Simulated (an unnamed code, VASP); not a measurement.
**Cross-check of Te2Pt between VASP and the unnamed code**

One calculation is typed for both programs; each brings its own data sets. How far apart do they land? The cell is taken from a series of runs on this material, whose earlier steps may have relaxed, scaled, displaced or heated it; both programs get it as it stands.

Main program and level: unnamed code; plane waves, with VASP 6.6.1 beside it; LDA.

## 1. Starting point

The cell holds 3 atoms: 1 Pt and 2 Te. Cell: a = 4.134 Å, b = 4.134 Å, c = 30.424 Å, α = 90.0°, β = 90.0°, γ = 120.0°. Vacuum lies along c.

## 2. VASP: zone-centre phonons, LDA

Second derivatives magnify differences that forces hide, and they need a tight electronic threshold.

Lines of VASP's logs that name or quote its potential files are left out.

Contents of INCAR:

```
SYSTEM = Te2Pt
PREC = Accurate
ENCUT = 500
EDIFF = 1E-08
NELM = 120
ISMEAR = 0
SIGMA = 0.01
LREAL = .FALSE.
ALGO = Normal
GGA = PW92
NBANDS = 17
LASPH = .TRUE.
LORBIT = 11
LWAVE = .FALSE.
LCHARG = .FALSE.
ISIF = 2
IBRION = 8
GGA_COMPAT = .FALSE.
EFERMI = MIDGAP
NELMDL = -8
KPAR = 2
```

Contents of POSCAR:

```
Te2Pt
1.0
    4.1343741478      0.0000000000      0.0000000000
   -2.0671870739      3.5804730408      0.0000000000
    0.0000000000      0.0000000000     30.4240000000
Pt Te
1 2
Direct
    0.0000000000      0.0000000000      0.3286878780
    0.3333333333      0.6666666667      0.3704695278
    0.6666666667      0.3333333333      0.2869062282
```

Contents of KPOINTS:

```
Automatic mesh
0
Gamma
9 9 1
0 0 0
```

The projector-augmented-wave data sets are Pt and Te (LDA family, release 64).

Command:

```
> mpirun -np 2 vasp_std
```

Numbers of over 12 decimals in the logs are rounded to 6 here.

The program printed:

```text
[banner, memory and clock lines left out]
running    2 mpi-ranks, on    1 nodes
 distrk:  each k-point on    1 cores,    2 groups
 distr:  one band on    1 cores,    1 groups

 POSCAR found type information on POSCAR PtTe
 POSCAR found :  2 types and       3 ions
|                                                                             |
|               ----> ADVICE to this user running VASP <----                  |
|                                                                             |
|     You enforced a specific xc type in the INCAR file but a different       |
|     [... a line on the potential file left out ...]
|     I HOPE YOU KNOW WHAT YOU ARE DOING!                                     |
|                                                                             |

 LDA part: xc-table for (Slater(with rela. corr.)+PW92), standard interpolation
 POSCAR, INCAR and KPOINTS ok, starting setup
 FFT: planning ... GRIDC
 FFT: planning ... GRID_SOFT
 FFT: planning ... GRID
 WAVECAR not read
 entering main loop
       N       E                     dE             d eps       ncg     rms          rms(c)
DAV:   1     0.160684706776E+03    0.16068E+03   -0.61825E+03   408   0.848E+02
DAV:   2     0.405774992207E+01   -0.15663E+03   -0.14935E+03   679   0.144E+02
DAV:   3    -0.159531976648E+02   -0.20011E+02   -0.19835E+02   513   0.639E+01
DAV:   4    -0.163345257289E+02   -0.38133E+00   -0.38073E+00   581   0.106E+01
DAV:   5    -0.163394302204E+02   -0.49045E-02   -0.49043E-02   680   0.121E+00
DAV:   6    -0.163395103455E+02   -0.80125E-04   -0.80125E-04   621   0.102E-01
DAV:   7    -0.163395130428E+02   -0.26972E-05   -0.26972E-05   672   0.171E-02
DAV:   8    -0.163395131331E+02   -0.90344E-07   -0.90257E-07   620   0.217E-03    0.117E+01
DAV:   9    -0.159600796712E+02    0.37943E+00   -0.28086E+00   432   0.139E+01    0.743E+00
DAV:  10    -0.158634126285E+02    0.96667E-01   -0.11103E+00   454   0.956E+00    0.301E+00
DAV:  11    -0.157849244559E+02    0.78488E-01   -0.16690E-01   525   0.375E+00    0.697E-01
DAV:  12    -0.157819010669E+02    0.30234E-02   -0.38075E-02   510   0.140E+00    0.272E-01
DAV:  13    -0.157819377785E+02   -0.36712E-04   -0.16918E-03   548   0.289E-01    0.208E-01
DAV:  14    -0.157820274702E+02   -0.89692E-04   -0.72387E-05   531   0.542E-02    0.104E-01
[...]
DAV:  24    -0.157822340158E+02   -0.10135E-05   -0.39625E-08   469   0.121E-03    0.561E-04
DAV:  25    -0.157822345401E+02   -0.52429E-06   -0.12111E-08   441   0.372E-04    0.582E-04
DAV:  26    -0.157822346391E+02   -0.98982E-07   -0.26532E-10   472   0.195E-04    0.301E-04
DAV:  27    -0.157822348708E+02   -0.23173E-06   -0.24663E-09   416   0.246E-04    0.281E-04
DAV:  28    -0.157822349243E+02   -0.53492E-07    0.14617E-10   452   0.631E-05    0.277E-04
DAV:  29    -0.157822349526E+02   -0.28311E-07    0.34333E-10   444   0.495E-05    0.786E-05
DAV:  30    -0.157822349721E+02   -0.19465E-07    0.37186E-10   401   0.269E-05    0.207E-05
DAV:  31    -0.157822349807E+02   -0.86529E-08    0.39676E-10   420   0.257E-05
   1 F= -.15782235E+02 E0= -.15782235E+02  d E =0.000000E+00
 Linear response reoptimize wavefunctions to high precision
DAV:   1    -0.157822349849E+02   -0.41691E-08    0.40775E-10   361   0.115E-05
DAV:   2    -0.157822349849E+02   -0.67303E-10    0.40845E-10   439   0.392E-06
 Linear response DOF=           4
 Linear response progress:
  Degree of freedom:   1/  4
       N       E                     dE             d eps       ncg     rms          rms(c)
RMM:   1    -0.257211374464E+00   -0.25721E+00   -0.25573E-01  1528   0.329E+00
RMM:   2    -0.252346947636E+00    0.48644E-02   -0.66071E-03  1280   0.484E-01    0.177E-01
RMM:   3    -0.252301197382E+00    0.45750E-04   -0.28007E-04  1296   0.109E-01    0.109E-01
RMM:   4    -0.252713637036E+00   -0.41244E-03   -0.46077E-04  1325   0.117E-01    0.176E-02
RMM:   5    -0.252663741889E+00    0.49895E-04   -0.26058E-05  1351   0.320E-02    0.800E-03
RMM:   6    -0.252653874372E+00    0.98675E-05   -0.68916E-06  1389   0.138E-02    0.212E-03
RMM:   7    -0.252646843408E+00    0.70310E-05   -0.60448E-07  1457   0.453E-03    0.156E-03
RMM:   8    -0.252642545715E+00    0.42977E-05   -0.19479E-07  1462   0.887E-04    0.944E-04
RMM:   9    -0.252636277623E+00    0.62681E-05   -0.20661E-07  1444   0.131E-03    0.237E-04
RMM:  10    -0.252637331731E+00   -0.10541E-05   -0.52245E-07  1471   0.440E-04    0.661E-05
RMM:  11    -0.252637958972E+00   -0.62724E-06   -0.47871E-08  1523   0.159E-04    0.123E-05
RMM:  12    -0.252637982749E+00   -0.23777E-07   -0.85078E-08  1544   0.538E-05    0.666E-06
RMM:  13    -0.252637978951E+00    0.37982E-08   -0.18778E-08  1559   0.330E-05    0.642E-06
 first order change of Fermi-energy   0.19356E-02
 force on displaced ion       1 direction 1 :  -9.829   0.000   0.000
 Linear response progress:
  Degree of freedom:   2/  4
       N       E                     dE             d eps       ncg     rms          rms(c)
RMM:   1    -0.286033080256E+00   -0.28603E+00   -0.25507E-01   759   0.330E+00
RMM:   2    -0.281726408827E+00    0.43067E-02   -0.64782E-03   624   0.506E-01    0.185E-01
RMM:   3    -0.281527466568E+00    0.19894E-03   -0.46503E-04   644   0.136E-01    0.104E-01
RMM:   4    -0.281875291710E+00   -0.34783E-03   -0.71599E-04   686   0.140E-01    0.254E-02
RMM:   5    -0.281891296634E+00   -0.16005E-04   -0.23563E-05   711   0.299E-02    0.163E-02
RMM:   6    -0.281876235578E+00    0.15061E-04   -0.13790E-05   683   0.192E-02    0.408E-03
RMM:   7    -0.281863299448E+00    0.12936E-04   -0.64288E-07   708   0.449E-03    0.152E-03
RMM:   8    -0.281849808723E+00    0.13491E-04   -0.71363E-08   725   0.147E-03    0.346E-04
RMM:   9    -0.281848823754E+00    0.98497E-06   -0.17361E-08   729   0.471E-04    0.273E-04
RMM:  10    -0.281848984902E+00   -0.16115E-06    0.10026E-08   733   0.186E-04    0.220E-04
RMM:  11    -0.281849241366E+00   -0.25646E-06    0.13184E-08   733   0.269E-04    0.872E-05
RMM:  12    -0.281849134961E+00    0.10641E-06    0.81364E-08   744   0.865E-05    0.468E-05
RMM:  13    -0.281848980079E+00    0.15488E-06   -0.49097E-08   737   0.147E-04    0.202E-05
RMM:  14    -0.281849048240E+00   -0.68161E-07    0.49163E-08   774   0.890E-05    0.110E-05
RMM:  15    -0.281849084566E+00   -0.36326E-07    0.71139E-08   750   0.580E-05    0.490E-06
RMM:  16    -0.281849059858E+00    0.24708E-07   -0.19294E-08   760   0.404E-05    0.408E-06
RMM:  17    -0.281849062833E+00   -0.29742E-08    0.25021E-08   726   0.383E-05    0.170E-06
 first order change of Fermi-energy   0.32463E-02
 force on displaced ion       1 direction 3 :   0.000  -0.000 -12.039
 Linear response progress:
  Degree of freedom:   3/  4
       N       E                     dE             d eps       ncg     rms          rms(c)
RMM:   1    -0.443567551950E-01   -0.44357E-01    0.37288E-02  3463   0.108E+00
RMM:   2    -0.437591302830E-01    0.59762E-03   -0.19987E-03  2312   0.238E-01    0.900E-02
RMM:   3    -0.436823501054E-01    0.76780E-04   -0.12848E-04  2323   0.640E-02    0.587E-02
RMM:   4    -0.436040072562E-01    0.78343E-04   -0.31928E-05  2360   0.308E-02    0.101E-02
RMM:   5    -0.435933129459E-01    0.10694E-04   -0.18179E-06  2447   0.755E-03    0.485E-03
RMM:   6    -0.435885704976E-01    0.47424E-05   -0.21908E-07  2476   0.242E-03    0.177E-03
RMM:   7    -0.435879384329E-01    0.63206E-06   -0.68413E-08  2500   0.723E-04    0.643E-04
RMM:   8    -0.435877222448E-01    0.21619E-06   -0.66857E-08  2531   0.274E-04    0.111E-04
RMM:   9    -0.435877066147E-01    0.15630E-07   -0.15679E-08  2536   0.100E-04    0.285E-05
RMM:  10    -0.435877067186E-01   -0.10385E-09   -0.38713E-08  2539   0.530E-05    0.794E-06
 first order change of Fermi-energy   0.22724E-03
 force on displaced ion       2 direction 1 :  -6.230  -0.000   0.001
 Linear response progress:
  Degree of freedom:   4/  4
       N       E                     dE             d eps       ncg     rms          rms(c)
RMM:   1    -0.738938303703E-01   -0.73894E-01    0.28597E-02   931   0.104E+00
RMM:   2    -0.730845812084E-01    0.80925E-03   -0.16092E-03   667   0.223E-01    0.156E-01
RMM:   3    -0.729273398648E-01    0.15724E-03   -0.14107E-04   695   0.623E-02    0.105E-01
RMM:   4    -0.727897296905E-01    0.13761E-03   -0.78511E-05   725   0.406E-02    0.155E-02
RMM:   5    -0.727944189399E-01   -0.46892E-05   -0.39170E-06   718   0.111E-02    0.111E-02
RMM:   6    -0.728060641701E-01   -0.11645E-04   -0.27152E-06   722   0.819E-03    0.357E-03
RMM:   7    -0.728059687033E-01    0.95467E-07   -0.13981E-07   727   0.358E-03    0.143E-03
RMM:   8    -0.728068454433E-01   -0.87674E-06   -0.95257E-08   724   0.128E-03    0.122E-03
RMM:   9    -0.728079851067E-01   -0.11397E-05   -0.15965E-08   731   0.819E-04    0.475E-04
RMM:  10    -0.728090850824E-01   -0.11000E-05   -0.88750E-09   724   0.265E-04    0.348E-04
RMM:  11    -0.728111527539E-01   -0.20677E-05   -0.60130E-08   735   0.413E-04    0.120E-04
RMM:  12    -0.728119549727E-01   -0.80222E-06   -0.14403E-07   764   0.252E-04    0.143E-04
RMM:  13    -0.728131870564E-01   -0.12321E-05   -0.27942E-07   768   0.303E-04    0.679E-05
RMM:  14    -0.728132459133E-01   -0.58857E-07   -0.48599E-07   769   0.866E-05    0.350E-05
RMM:  15    -0.728132900770E-01   -0.44164E-07   -0.22938E-07   780   0.746E-05    0.170E-05
RMM:  16    -0.728133152125E-01   -0.25135E-07   -0.95213E-08   799   0.914E-05    0.319E-05
RMM:  17    -0.728133491727E-01   -0.33960E-07    0.10382E-08   773   0.493E-05    0.991E-06
RMM:  18    -0.728133528045E-01   -0.36318E-08   -0.22681E-08   708   0.308E-05    0.259E-06
 first order change of Fermi-energy  -0.53353E+00
 force on displaced ion       2 direction 3 :  -0.000   0.000  -8.259
 Linear response finished
```

From OUTCAR (step 2):

```text
ion  position               nearest neighbor table
   1  0.000  0.000  0.329-   3 2.70   2 2.70   3 2.70   2 2.70   3 2.70   2 2.70
   2  0.333  0.667  0.370-   1 2.70   1 2.70   1 2.70   3 3.49   3 3.49   3 3.49
   3  0.667  0.333  0.287-   1 2.70   1 2.70   1 2.70   2 3.49   2 3.49   2 3.49

  LATTYP: Found a hexagonal cell.
 ALAT       =     4.1343741478
 C/A-ratio  =     7.3587921442

 Subroutine GETGRP returns: Found 12 space group operations
 (whereof  6 operations were pure point group operations)

The static configuration has the point symmetry C_3v.
 The point group associated with its full space group is D_3d.

 Found     12 irreducible k-points:

   k-points           NKPTS =     12   k-points in BZ     NKDIM =     12   number of bands    NBANDS=     17

   dimension x,y,z NGX =    30 NGY =   30 NGZ =  224
   dimension x,y,z NGXF=    60 NGYF=   60 NGZF=  448

   ENCUT  =  500.0 eV  36.75 Ry    6.06 a.u.   7.54  7.54 55.47*2*pi/ulx,y,z

   NELECT =      22.0000    total number of electrons

 k-points in reciprocal lattice and weights: Automatic mesh
   0.00000000  0.00000000  0.00000000       0.012
   0.11111111  0.00000000  0.00000000       0.074
   0.22222222  0.00000000  0.00000000       0.074
   0.33333333 -0.00000000  0.00000000       0.074
   0.44444444  0.00000000  0.00000000       0.074
   0.11111111  0.11111111  0.00000000       0.074
   0.22222222  0.11111111  0.00000000       0.148
   0.33333333  0.11111111  0.00000000       0.148
   0.44444444  0.11111111  0.00000000       0.074
   0.22222222  0.22222222  0.00000000       0.074
   0.33333333  0.22222222  0.00000000       0.148
   0.33333333  0.33333333  0.00000000       0.025

 average (electrostatic) potential at core
       1 -77.3835       2 -98.2615       3 -98.2615

  Total       -3.5270816     -3.5270816      0.0360176     -0.0000000      0.0000000      0.0000000
  in kB      -12.5475692    -12.5475692      0.1281324     -0.0000000      0.0000000      0.0000000
  external PRESSURE =      -8.3223353 kB  Pullay stress =       0.0000000 kB

  energy-cutoff  :      500.00
  volume of cell :      450.37
      direct lattice vectors                 reciprocal lattice vectors
     4.134374148  0.000000000  0.000000000     0.241874577  0.139646352  0.000000000
    -2.067187074  3.580473041  0.000000000     0.000000000  0.279292705  0.000000000
     0.000000000  0.000000000 30.424000000     0.000000000  0.000000000  0.032868788

 POSITION                                       TOTAL-FORCE (eV/Angst)
 -----------------------------------------------------------------------------------
      0.00000      0.00000     10.00000         0.000000      0.000000     -0.000000
     -0.00000      2.38698     11.27116        -0.000000      0.000000      0.019964
      2.06719      1.19349      8.72884         0.000000     -0.000000     -0.019964
 -----------------------------------------------------------------------------------
    total drift:                                0.000000      0.000000      0.000008

 Eigenvectors and eigenvalues of the dynamical matrix
 ----------------------------------------------------

   1 f  =    5.157281 THz    32.404155 2PiTHz  172.028391 cm-1    21.328793 meV
             X         Y         Z           dx          dy          dz
      0.000000  0.000000 10.000000    -0.000000    0.000000   -0.753050
     -0.000000  2.386982 11.271165    -0.000000    0.000000    0.465251
      2.067187  1.193491  8.728835     0.000000    0.000000    0.465251

   2 f  =    4.659777 THz    29.278243 2PiTHz  155.433433 cm-1    19.271281 meV
             X         Y         Z           dx          dy          dz
      0.000000  0.000000 10.000000    -0.000002   -0.753051    0.000000
     -0.000000  2.386982 11.271165     0.000001    0.465250    0.000000
      2.067187  1.193491  8.728835     0.000001    0.465250   -0.000000

   3 f  =    4.659777 THz    29.278243 2PiTHz  155.433433 cm-1    19.271281 meV
             X         Y         Z           dx          dy          dz
      0.000000  0.000000 10.000000     0.753051   -0.000002   -0.000000
     -0.000000  2.386982 11.271165    -0.465250    0.000001    0.000000
      2.067187  1.193491  8.728835    -0.465250    0.000001   -0.000000

   4 f  =    4.485759 THz    28.184853 2PiTHz  149.628804 cm-1    18.551599 meV
             X         Y         Z           dx          dy          dz
      0.000000  0.000000 10.000000    -0.000000    0.000000    0.000000
     -0.000000  2.386982 11.271165    -0.000000    0.000000    0.707107
      2.067187  1.193491  8.728835     0.000000   -0.000000   -0.707107

   5 f  =    3.803088 THz    23.895507 2PiTHz  126.857360 cm-1    15.728301 meV
             X         Y         Z           dx          dy          dz
      0.000000  0.000000 10.000000     0.000000   -0.000000   -0.000000
     -0.000000  2.386982 11.271165    -0.000006   -0.707107    0.000000
      2.067187  1.193491  8.728835     0.000006    0.707107   -0.000000

   6 f  =    3.803088 THz    23.895507 2PiTHz  126.857360 cm-1    15.728301 meV
             X         Y         Z           dx          dy          dz
      0.000000  0.000000 10.000000     0.000000   -0.000000   -0.000000
     -0.000000  2.386982 11.271165     0.707107   -0.000006    0.000000
      2.067187  1.193491  8.728835    -0.707107    0.000006   -0.000000

   7 f/i=    0.001537 THz     0.009655 2PiTHz    0.051258 cm-1     0.006355 meV
             X         Y         Z           dx          dy          dz
      0.000000  0.000000 10.000000    -0.125011    0.645978   -0.000000
     -0.000000  2.386982 11.271165    -0.101171    0.522788   -0.000000
      2.067187  1.193491  8.728835    -0.101171    0.522788   -0.000000

   8 f/i=    0.001537 THz     0.009655 2PiTHz    0.051258 cm-1     0.006355 meV
             X         Y         Z           dx          dy          dz
      0.000000  0.000000 10.000000    -0.645978   -0.125011   -0.000000
     -0.000000  2.386982 11.271165    -0.522788   -0.101171   -0.000000
      2.067187  1.193491  8.728835    -0.522788   -0.101171   -0.000000

   9 f/i=    0.001694 THz     0.010643 2PiTHz    0.056499 cm-1     0.007005 meV
             X         Y         Z           dx          dy          dz
      0.000000  0.000000 10.000000    -0.000000    0.000000    0.657964
     -0.000000  2.386982 11.271165    -0.000000    0.000000    0.532487
      2.067187  1.193491  8.728835    -0.000000    0.000000    0.532487

 ELASTIC MODULI CONTR FROM IONIC RELAXATION (kBar)
 Direction    XX          YY          ZZ          XY          YZ          ZX
 --------------------------------------------------------------------------------
 XX         -98.0539    -72.8647   -101.5197      0.0000     33.7930     -0.0000
 YY         -72.8647    -98.0539   -101.5197     -0.0000    -33.7930      0.0000
 ZZ        -101.5197   -101.5197   -120.5984     -0.0000     -0.0000      0.0000
 XY           0.0000     -0.0000     -0.0000    -12.5946     -0.0000     30.3268
 YZ          33.7930    -33.7930     -0.0000     -0.0000    -90.6712      0.0000
 ZX          -0.0000      0.0000      0.0000     30.3268      0.0000    -73.0245
 --------------------------------------------------------------------------------
```

(Continued in part 2 of 2.)

[Lines on the potential files, build, host, timing and source positions are cut from VASP's logs without a mark.]

[Logs are printed without paths, hosts, clocks, repeated set-up lines and the standing remarks that a program may print on its own settings, such as how far it seeks lower states.]

[Hosts, paths, dates, database ids (printed as entryN), source tags and the programs' standing remarks are cut or masked in the printed files.]

[VASP runs that did not converge can be left out without a line of their own.]
